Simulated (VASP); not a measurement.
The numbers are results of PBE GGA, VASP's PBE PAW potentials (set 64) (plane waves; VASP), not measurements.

VASP ran on this input.

INCAR:
```
SYSTEM = Ga32As33
PREC = Normal
ENCUT = 400
EDIFF = 1E-5
NELM = 100
ALGO = Fast
LREAL = Auto
LASPH = .TRUE.
ISMEAR = 0
SIGMA = 0.05
GGA = PE
LMAXMIX = 4
LWAVE = .TRUE.
LCHARG = .FALSE.
NELMIN = 4
ISYM = 0
NELECT = 263.0
ISPIN = 2
NUPDOWN = 1
MAGMOM = 65*0.0154
LORBIT = 10
IBRION = 2
ISIF = 2
NSW = 60
EDIFFG = -0.03
```

KPOINTS:
```
Automatic mesh
0
Gamma
1 1 1
0 0 0
```

**POSCAR**
```
Ga32As33
1
   11.5222104216     0.0000000000     0.0000000000
    0.0000000000    11.5222104216    -0.0000000000
   -0.0000000000    -0.0000000000    11.5222104216
Ga As
32 33
Direct
  0.5000000000   0.0000000000   0.0000000000
  0.7500000000   0.2500000000   0.0000000000
  0.7500000000   0.0000000000   0.2500000000
  0.0000000000   0.0000000000   0.0000000000
  0.2500000000   0.2500000000   0.0000000000
  0.5000000000   0.5000000000   0.0000000000
  0.7500000000   0.7500000000   0.0000000000
  0.2500000000   0.0000000000   0.2500000000
  0.4978500000   0.2461890000   0.2537800000
  0.7500000000   0.5000000000   0.2500000000
  0.5000000000   0.0000000000   0.5000000000
  0.7500000000   0.2500000000   0.5000000000
  0.7500000000   0.0000000000   0.7500000000
  0.0000000000   0.5000000000   0.0000000000
  0.2500000000   0.7500000000   0.0000000000
  0.0000000000   0.2500000000   0.2500000000
  0.2472500000   0.5019850000   0.2510400000
  0.5000000000   0.7500000000   0.2500000000
  0.0000000000   0.0000000000   0.5000000000
  0.2535140000   0.2492940000   0.5004610000
  0.4995300000   0.4975620000   0.5034130000
  0.7500000000   0.7500000000   0.5000000000
  0.2500000000   0.0000000000   0.7500000000
  0.5000000000   0.2500000000   0.7500000000
  0.7500000000   0.5000000000   0.7500000000
  0.0000000000   0.7500000000   0.2500000000
  0.0000000000   0.5000000000   0.5000000000
  0.2500000000   0.7500000000   0.5000000000
  0.0000000000   0.2500000000   0.7500000000
  0.2500000000   0.5000000000   0.7500000000
  0.5000000000   0.7500000000   0.7500000000
  0.0000000000   0.7500000000   0.7500000000
  0.6250000000   0.1250000000   0.1250000000
  0.8750000000   0.3750000000   0.1250000000
  0.8750000000   0.1250000000   0.3750000000
  0.1250000000   0.1250000000   0.1250000000
  0.3740060000   0.3735440000   0.1251170000
  0.6250000000   0.6250000000   0.1250000000
  0.8750000000   0.8750000000   0.1250000000
  0.3712470000   0.1208580000   0.3719240000
  0.6254130000   0.3791350000   0.3785160000
  0.8750000000   0.6250000000   0.3750000000
  0.6250000000   0.1250000000   0.6250000000
  0.8750000000   0.3750000000   0.6250000000
  0.8750000000   0.1250000000   0.8750000000
  0.1250000000   0.6250000000   0.1250000000
  0.3750000000   0.8750000000   0.1250000000
  0.1260410000   0.3729240000   0.3765470000
  0.3759360000   0.6266890000   0.3753570000
  0.6250000000   0.8750000000   0.3750000000
  0.1250000000   0.1250000000   0.6250000000
  0.3760740000   0.3791450000   0.6264650000
  0.6250000000   0.6250000000   0.6250000000
  0.8750000000   0.8750000000   0.6250000000
  0.3750000000   0.1250000000   0.8750000000
  0.6250000000   0.3750000000   0.8750000000
  0.8750000000   0.6250000000   0.8750000000
  0.1250000000   0.8750000000   0.3750000000
  0.1250000000   0.6250000000   0.6250000000
  0.3750000000   0.8750000000   0.6250000000
  0.1250000000   0.3750000000   0.8750000000
  0.3750000000   0.6250000000   0.8750000000
  0.6250000000   0.8750000000   0.8750000000
  0.1250000000   0.8750000000   0.8750000000
  0.3760840000   0.3774530000   0.3753870000
```

POTCAR, in this order: Ga As (PBE.64 set). Program: vasp_gam.

Output of the run:

File OSZICAR:
```
...
RMM:   5    -0.254923645787E+03    0.13845E-05   -0.43723E-05   485   0.127E-02
  17 F= -.25492365E+03 E0= -.25491092E+03  d E =-.614347E-02  mag=     1.0000
       N       E                     dE             d eps       ncg     rms          rms(c)
DAV:   1    -0.254927568434E+03   -0.39213E-02   -0.14915E+00   678   0.220E+00    0.362E-01
RMM:   2    -0.254933383008E+03   -0.58146E-02   -0.72777E-02   664   0.467E-01    0.132E-01
RMM:   3    -0.254934915298E+03   -0.15323E-02   -0.14132E-02   709   0.197E-01    0.909E-02
RMM:   4    -0.254935018176E+03   -0.10288E-03   -0.16367E-03   689   0.725E-02    0.572E-02
RMM:   5    -0.254935013466E+03    0.47103E-05   -0.41579E-04   668   0.392E-02    0.193E-02
RMM:   6    -0.254935024040E+03   -0.10574E-04   -0.95317E-05   588   0.176E-02    0.824E-03
RMM:   7    -0.254935023866E+03    0.17473E-06   -0.19218E-05   417   0.758E-03
  18 F= -.25493502E+03 E0= -.25492719E+03  d E =-.175216E-01  mag=     1.0000
       N       E                     dE             d eps       ncg     rms          rms(c)
DAV:   1    -0.254891222191E+03    0.43802E-01   -0.59639E+00   692   0.439E+00    0.695E-01
RMM:   2    -0.254914864965E+03   -0.23643E-01   -0.29117E-01   664   0.934E-01    0.247E-01
RMM:   3    -0.254920970168E+03   -0.61052E-02   -0.56401E-02   705   0.394E-01    0.188E-01
RMM:   4    -0.254921284110E+03   -0.31394E-03   -0.63714E-03   690   0.144E-01    0.109E-01
RMM:   5    -0.254921296168E+03   -0.12058E-04   -0.16991E-03   668   0.778E-02    0.332E-02
RMM:   6    -0.254921325165E+03   -0.28997E-04   -0.36186E-04   701   0.336E-02    0.171E-02
RMM:   7    -0.254921320600E+03    0.45659E-05   -0.10830E-04   631   0.164E-02    0.763E-03
RMM:   8    -0.254921323089E+03   -0.24891E-05   -0.19815E-05   421   0.759E-03
  19 F= -.25492132E+03 E0= -.25491733E+03  d E =-.382078E-02  mag=     1.0000
       N       E                     dE             d eps       ncg     rms          rms(c)
DAV:   1    -0.254918388423E+03    0.29322E-02   -0.36105E+00   664   0.342E+00    0.526E-01
RMM:   2    -0.254932627134E+03   -0.14239E-01   -0.17651E-01   664   0.725E-01    0.192E-01
RMM:   3    -0.254936312377E+03   -0.36852E-02   -0.34302E-02   712   0.306E-01    0.132E-01
RMM:   4    -0.254936488529E+03   -0.17615E-03   -0.37981E-03   686   0.112E-01    0.757E-02
RMM:   5    -0.254936502514E+03   -0.13985E-04   -0.95087E-04   669   0.583E-02    0.244E-02
RMM:   6    -0.254936520623E+03   -0.18109E-04   -0.20541E-04   690   0.254E-02    0.134E-02
RMM:   7    -0.254936520445E+03    0.17786E-06   -0.54908E-05   539   0.120E-02
  20 F= -.25493652E+03 E0= -.25492999E+03  d E =-.190181E-01  mag=     1.0000
       N       E                     dE             d eps       ncg     rms          rms(c)
DAV:   1    -0.254945673370E+03   -0.91527E-02   -0.21517E-01   664   0.832E-01    0.138E-01
RMM:   2    -0.254946470836E+03   -0.79747E-03   -0.10507E-02   664   0.178E-01    0.517E-02
RMM:   3    -0.254946664692E+03   -0.19386E-03   -0.19306E-03   703   0.744E-02    0.351E-02
RMM:   4    -0.254946675130E+03   -0.10439E-04   -0.24125E-04   682   0.274E-02    0.197E-02
RMM:   5    -0.254946676268E+03   -0.11372E-05   -0.55370E-05   540   0.137E-02
  21 F= -.25494668E+03 E0= -.25494065E+03  d E =-.101558E-01  mag=     1.0000
       N       E                     dE             d eps       ncg     rms          rms(c)
DAV:   1    -0.254952704606E+03   -0.60295E-02   -0.19383E+00   676   0.250E+00    0.411E-01
RMM:   2    -0.254960034603E+03   -0.73300E-02   -0.94887E-02   664   0.538E-01    0.154E-01
RMM:   3    -0.254961789455E+03   -0.17549E-02   -0.17224E-02   703   0.226E-01    0.110E-01
RMM:   4    -0.254961909470E+03   -0.12002E-03   -0.23226E-03   685   0.855E-02    0.599E-02
RMM:   5    -0.254961929470E+03   -0.20000E-04   -0.52960E-04   674   0.425E-02    0.209E-02
RMM:   6    -0.254961940016E+03   -0.10546E-04   -0.10952E-04   635   0.187E-02    0.101E-02
RMM:   7    -0.254961940087E+03   -0.71632E-07   -0.25142E-05   426   0.879E-03
  22 F= -.25496194E+03 E0= -.25495709E+03  d E =-.254196E-01  mag=     1.0000
       N       E                     dE             d eps       ncg     rms          rms(c)
DAV:   1    -0.254968760725E+03   -0.68207E-02   -0.35505E-01   664   0.109E+00    0.180E-01
RMM:   2    -0.254970353426E+03   -0.15927E-02   -0.19842E-02   664   0.248E-01    0.601E-02
RMM:   3    -0.254970706119E+03   -0.35269E-03   -0.34770E-03   695   0.104E-01    0.416E-02
RMM:   4    -0.254970729406E+03   -0.23287E-04   -0.48223E-04   679   0.400E-02    0.228E-02
RMM:   5    -0.254970735090E+03   -0.56835E-05   -0.11152E-04   657   0.196E-02    0.879E-03
RMM:   6    -0.254970737456E+03   -0.23659E-05   -0.23751E-05   437   0.892E-03
  23 F= -.25497074E+03 E0= -.25496608E+03  d E =-.879737E-02  mag=     1.0000
       N       E                     dE             d eps       ncg     rms          rms(c)
DAV:   1    -0.254971727094E+03   -0.99200E-03   -0.45789E-01   682   0.124E+00    0.204E-01
RMM:   2    -0.254973793914E+03   -0.20668E-02   -0.25694E-02   664   0.282E-01    0.684E-02
RMM:   3    -0.254974252699E+03   -0.45878E-03   -0.45050E-03   693   0.118E-01    0.475E-02
RMM:   4    -0.254974283829E+03   -0.31130E-04   -0.62752E-04   681   0.455E-02    0.262E-02
RMM:   5    -0.254974291097E+03   -0.72684E-05   -0.14418E-04   668   0.223E-02    0.101E-02
RMM:   6    -0.254974294239E+03   -0.31421E-05   -0.31806E-05   454   0.101E-02
  24 F= -.25497429E+03 E0= -.25496984E+03  d E =-.123542E-01  mag=     1.0000
       N       E                     dE             d eps       ncg     rms          rms(c)
DAV:   1    -0.254979010117E+03   -0.47190E-02   -0.26109E-01   696   0.942E-01    0.162E-01
RMM:   2    -0.254980012552E+03   -0.10024E-02   -0.13094E-02   664   0.207E-01    0.596E-02
RMM:   3    -0.254980245847E+03   -0.23330E-03   -0.23836E-03   701   0.867E-02    0.375E-02
RMM:   4    -0.254980256847E+03   -0.11000E-04   -0.30103E-04   677   0.328E-02    0.192E-02
RMM:   5    -0.254980262188E+03   -0.53411E-05   -0.76518E-05   592   0.163E-02
  25 F= -.25498026E+03 E0= -.25497602E+03  d E =-.596795E-02  mag=     1.0000
       N       E                     dE             d eps       ncg     rms          rms(c)
DAV:   1    -0.254979074255E+03    0.11826E-02   -0.56519E-01   688   0.139E+00    0.237E-01
RMM:   2    -0.254981258622E+03   -0.21844E-02   -0.28410E-02   664   0.306E-01    0.880E-02
RMM:   3    -0.254981772409E+03   -0.51379E-03   -0.52054E-03   701   0.128E-01    0.558E-02
RMM:   4    -0.254981793913E+03   -0.21503E-04   -0.64017E-04   672   0.487E-02    0.272E-02
RMM:   5    -0.254981806854E+03   -0.12941E-04   -0.17048E-04   676   0.245E-02    0.102E-02
RMM:   6    -0.254981810220E+03   -0.33659E-05   -0.39342E-05   470   0.110E-02
  26 F= -.25498181E+03 E0= -.25497784E+03  d E =-.751598E-02  mag=     1.0000
       N       E                     dE             d eps       ncg     rms          rms(c)
DAV:   1    -0.254982048303E+03   -0.24145E-03   -0.59446E-02   688   0.450E-01    0.763E-02
RMM:   2    -0.254982261136E+03   -0.21283E-03   -0.28615E-03   664   0.969E-02    0.280E-02
RMM:   3    -0.254982310863E+03   -0.49727E-04   -0.52334E-04   700   0.405E-02    0.172E-02
RMM:   4    -0.254982312140E+03   -0.12773E-05   -0.63848E-05   534   0.153E-02
  27 F= -.25498231E+03 E0= -.25497825E+03  d E =-.801790E-02  mag=     1.0000
       N       E                     dE             d eps       ncg     rms          rms(c)
DAV:   1    -0.254983775732E+03   -0.14649E-02   -0.18716E-01   664   0.801E-01    0.139E-01
RMM:   2    -0.254984601176E+03   -0.82544E-03   -0.10402E-02   664   0.182E-01    0.464E-02
RMM:   3    -0.254984786480E+03   -0.18530E-03   -0.18525E-03   702   0.756E-02    0.301E-02
RMM:   4    -0.254984794073E+03   -0.75929E-05   -0.22117E-04   672   0.285E-02    0.147E-02
RMM:   5    -0.254984798278E+03   -0.42059E-05   -0.57334E-05   529   0.142E-02
  28 F= -.25498480E+03 E0= -.25498094E+03  d E =-.248614E-02  mag=     1.0000
```

**OUTCAR**
```
------------------------ aborting loop because EDIFF is reached ----------------------------------------
  FORCE on cell =-STRESS in cart. coord.  units (eV):
  Direction    XX          YY          ZZ          XY          YZ          ZX
  --------------------------------------------------------------------------------------
  Total       37.7044719     50.1103436     42.7060068     -0.0064153     -0.0141248     -0.0622674
  in kB       39.4908097     52.4844387     44.7293040     -0.0067192     -0.0147940     -0.0652174
  external PRESSURE =      45.5681841 kB  Pullay stress =       0.0000000 kB
  volume of cell :     1529.70
      direct lattice vectors                 reciprocal lattice vectors
    11.522210422  0.000000000  0.000000000     0.086788903  0.000000000  0.000000000
     0.000000000 11.522210422  0.000000000     0.000000000  0.086788903  0.000000000
     0.000000000  0.000000000 11.522210422     0.000000000  0.000000000  0.086788903
  FREE ENERGIE OF THE ION-ELECTRON SYSTEM (eV)
  ---------------------------------------------------
  free  energy   TOTEN  =      -254.9847982785 eV

  energy  without entropy=     -254.9770864404  energy(sigma->0) =     -254.98094236

 total charge

# of ion       s       p       d       tot
------------------------------------------
    1        1.095   1.153   0.130   2.378
    2        1.092   1.142   0.126   2.361
    3        1.094   1.147   0.128   2.368
    4        1.091   1.142   0.128   2.361
    5        1.101   1.133   0.125   2.358
    6        1.102   1.133   0.125   2.359
    7        1.090   1.143   0.128   2.361
    8        1.105   1.154   0.128   2.387
    9        1.107   1.086   0.142   2.334
   10        1.098   1.121   0.123   2.342
   11        1.105   1.152   0.128   2.385
   12        1.098   1.120   0.123   2.340
   13        1.090   1.142   0.128   2.360
   14        1.092   1.143   0.126   2.361
   15        1.095   1.153   0.130   2.378
   16        1.098   1.120   0.123   2.342
   17        1.107   1.085   0.142   2.334
   18        1.104   1.152   0.128   2.385
   19        1.093   1.147   0.128   2.369
   20        1.106   1.087   0.142   2.335
   21        1.106   1.087   0.142   2.335
   22        1.093   1.147   0.128   2.369
   23        1.096   1.152   0.130   2.377
   24        1.101   1.132   0.125   2.358
   25        1.092   1.143   0.127   2.362
   26        1.093   1.147   0.128   2.368
   27        1.098   1.120   0.123   2.341
   28        1.105   1.153   0.128   2.385
   29        1.092   1.143   0.127   2.361
   30        1.101   1.132   0.125   2.358
   31        1.095   1.152   0.130   2.377
   32        1.090   1.142   0.128   2.361
   33        1.229   1.585   0.025   2.839
   34        1.228   1.576   0.024   2.829
   35        1.233   1.575   0.024   2.832
   36        1.214   1.595   0.025   2.834
   37        1.253   1.525   0.027   2.805
   38        1.214   1.595   0.025   2.834
   39        1.221   1.594   0.025   2.840
   40        1.258   1.549   0.028   2.834
   41        1.232   1.534   0.028   2.794
   42        1.233   1.575   0.024   2.833
   43        1.214   1.594   0.025   2.833
   44        1.228   1.576   0.024   2.828
   45        1.221   1.591   0.025   2.837
   46        1.229   1.585   0.025   2.839
   47        1.224   1.592   0.026   2.842
   48        1.232   1.533   0.028   2.793
   49        1.258   1.549   0.028   2.834
   50        1.217   1.594   0.026   2.837
   51        1.229   1.585   0.025   2.839
   52        1.252   1.526   0.027   2.805
   53        1.229   1.585   0.025   2.840
   54        1.221   1.593   0.025   2.839
   55        1.230   1.583   0.025   2.839
   56        1.218   1.585   0.025   2.829
   57        1.221   1.591   0.025   2.837
   58        1.217   1.594   0.026   2.837
   59        1.214   1.594   0.025   2.833
   60        1.224   1.592   0.026   2.842
   61        1.218   1.585   0.025   2.828
   62        1.230   1.583   0.025   2.839
   63        1.217   1.597   0.025   2.839
   64        1.217   1.597   0.025   2.839
   65        1.346   1.324   0.063   2.732
--------------------------------------------------
tot         75.748  88.134   5.004 168.886

 magnetization (x)

# of ion       s       p       d       tot
------------------------------------------
    1        0.005   0.001   0.001   0.007
    2        0.005   0.001   0.001   0.007
    3        0.002   0.001   0.000   0.004
    4        0.005   0.001   0.000   0.006
    5        0.014   0.015   0.001   0.030
    6        0.014   0.016   0.001   0.031
    7        0.004   0.001   0.000   0.006
    8        0.004   0.002   0.000   0.006
    9        0.002  -0.001   0.003   0.004
   10        0.006   0.003   0.000   0.009
   11        0.004   0.002   0.000   0.006
   12        0.006   0.003   0.000   0.009
   13        0.004   0.001   0.000   0.006
   14        0.005   0.001   0.001   0.008
   15        0.005   0.001   0.001   0.007
   16        0.006   0.003   0.000   0.009
...
```
(Selected blocks of OUTCAR.)

**CONTCAR**
```
Ga32As33
   1.00000000000000
    11.5222104216000005    0.0000000000000000    0.0000000000000000
     0.0000000000000000   11.5222104216000005    0.0000000000000000
     0.0000000000000000    0.0000000000000000   11.5222104216000005
  Ga              As
    32    33
Direct
     0.4986337417623144    0.0003591433243798    0.9965021459409166
     0.7531667205834999    0.2501463548287636    0.9994143877035265
     0.7548199923681351    0.0017826865644475    0.2508678829121470
     0.0005120914600875    0.9988931272633543    0.0006119125582866
     0.2468992503287109    0.2494263433587693    0.9994912123373271
     0.5029758514115746    0.5005197330949501    0.9992651572699961
     0.7492848152053437    0.7508383232215883    0.0005902380324194
     0.2463243750007812    0.9903277626999336    0.2478906562619104
     0.4988667386163385    0.2330128213414764    0.2452360946583262
     0.7455560149695127    0.5000135865275783    0.2485229222132685
     0.5038637475546526    0.9901901935939567    0.5030415539270852
     0.7454081839970581    0.2501008634346453    0.5019467810445496
     0.7494852341370881    0.9989084520004633    0.7506806581870604
     0.9967668196886220    0.4998642024736541    0.9992643520755863
     0.2511684102980299    0.7497670646716265    0.9965765750463157
     0.0045585777477093    0.2499547170404592    0.2483338306796626
     0.2513465842407825    0.5171506770994082    0.2451000059433963
     0.5040724020431461    0.7599240815810910    0.2476682215115482
     0.9947439576510241    0.0016834908185020    0.4996200833433143
     0.2510434767897032    0.2333280321916240    0.5046682792788587
     0.4985680236291523    0.5164074964853113    0.5045347075660119
     0.7549424106107491    0.7480106114168577    0.4999134784530683
     0.2511729116866482    0.0007079372953074    0.7535849180779826
     0.5028046316723452    0.2494703582238270    0.7508473816264855
     0.7529571347071864    0.5000156447302689    0.7511499770777726
     0.9952543557563395    0.7483638518997974    0.2507841708516977
     0.0044245541979038    0.5000664253856202    0.5019282576469840
     0.2461498305073455    0.7598975613902208    0.5029710405248178
     0.9968867401586575    0.2500340391489896    0.7510464450642417
     0.2471050663311713    0.5004724322183236    0.7507984447049377
     0.4988752964798979    0.7491363833004954    0.7536588137997225
     0.0005938999886760    0.7511475317240870    0.7505143424566990
     0.6292075337118942    0.1199397880473904    0.1202978279164051
     0.8750168189323720    0.3750186154591013    0.1275607330240880
     0.8749812199491872    0.1320879051145750    0.3752021304494100
     0.1262335319251310    0.1225685560093762    0.1252635023673117
     0.3750291332808477    0.3749745576248972    0.1228771241783455
     0.6238093636061963    0.6270626793375180    0.1252467190967619
     0.8748721076049074    0.8749277044977238    0.1248087862125084
     0.3751768647847777    0.1049073118043289    0.3752918219928796
     0.6173362422034138    0.3747895209208018    0.3749014439085274
     0.8750473188907471    0.6181354817100000    0.3752160749741070
     0.6240910292790827    0.1227614410042316    0.6255170472337527
     0.8749077108335467    0.3750753668708770    0.6230725668605505
     0.8751394848470155    0.1231590382817068    0.8754108677536176
     0.1207265267698545    0.6299393230425084    0.1202633519062849
     0.3749387256379871    0.8750893032034153    0.1198543497954027
     0.1324626933845601    0.3751729434604940    0.3749617898905476
     0.3749347254989937    0.6454253016825070    0.3751695443461406
     0.6338308863518233    0.8749990334150272    0.3755205763533532
     0.1207015518014792    0.1203099399127384    0.6295947262518211
     0.3748451697291117    0.3748879774571479    0.6270013993392746
     0.6290070989266136    0.6293901353082580    0.6295940368639125
     0.8749432646313212    0.8749544166759308    0.6259342354555179
     0.3749449387160383    0.1282724173979325    0.8752174657502275
     0.6278504095356262    0.3749445616267372    0.8751389587873006
     0.8748990032638476    0.6269339216627605    0.8752972389642504
     0.1162845645218580    0.8751131469533830    0.3753191941690591
     0.1258935757871111    0.6272582374327507    0.6253682223029499
     0.3750707735827392    0.8749232928197143    0.6308364791348055
     0.1221088474511769    0.3749798270500709    0.8751062686106645
     0.3748820339526483    0.6218224840645757    0.8751967308287955
     0.6247414776825140    0.8747707166804443    0.8752583883666052
     0.1252381999062222    0.8752445645572047    0.8752165911413403
     0.3745603314391765    0.3750165585640919    0.3744658769975749
```

OUTCAR:
```
 val. band max:        2.9365780871   @ k =   0.0000   0.0000   0.0000

 cond. band min:       3.0287629569   @ k =   0.0000   0.0000   0.0000


 Fermi energy:         2.9939733288

 spin component 1

 k-point     1 :       0.0000    0.0000    0.0000
  band No.  band energies     occupation
      1     -10.5160      1.00000
      2      -9.6939      1.00000
      3      -9.1037      1.00000
      4      -9.0880      1.00000
      5      -9.0749      1.00000
      6      -9.0706      1.00000
      7      -9.0676      1.00000
      8      -8.6933      1.00000
      9      -8.6116      1.00000
     10      -8.5453      1.00000
     11      -8.4776      1.00000
     12      -8.4746      1.00000
     13      -8.4738      1.00000
     14      -8.4687      1.00000
     15      -8.4551      1.00000
     16      -8.4536      1.00000
     17      -8.4474      1.00000
     18      -8.4468      1.00000
     19      -8.4400      1.00000
     20      -8.3845      1.00000
     21      -8.3724      1.00000
     22      -8.3615      1.00000
     23      -8.3547      1.00000
     24      -7.8134      1.00000
     25      -7.7469      1.00000
     26      -7.7049      1.00000
     27      -7.6905      1.00000
     28      -7.6840      1.00000
     29      -7.6750      1.00000
     30      -7.6636      1.00000
     31      -7.6491      1.00000
     32      -7.6391      1.00000
     33      -6.9925      1.00000
     34      -4.3235      1.00000
     35      -4.3185      1.00000
     36      -4.3163      1.00000
     37      -4.0280      1.00000
     38      -4.0247      1.00000
     39      -4.0240      1.00000
     40      -3.9489      1.00000
     41      -3.9481      1.00000
     42      -3.9414      1.00000
     43      -3.9189      1.00000
     44      -3.9018      1.00000
     45      -3.8873      1.00000
     46      -3.6529      1.00000
     47      -3.1395      1.00000
     48      -3.1320      1.00000
     49      -3.1273      1.00000
...
```

The cell is charged, with a uniform compensating background. The supercell is sampled at Γ alone, which is coarse: total energies, pressure and levels can be off, energies of defects by several tenths of an eV.

The cell is a supercell with a defect, built from GaAs (zinc blende): As_i, charge -2.
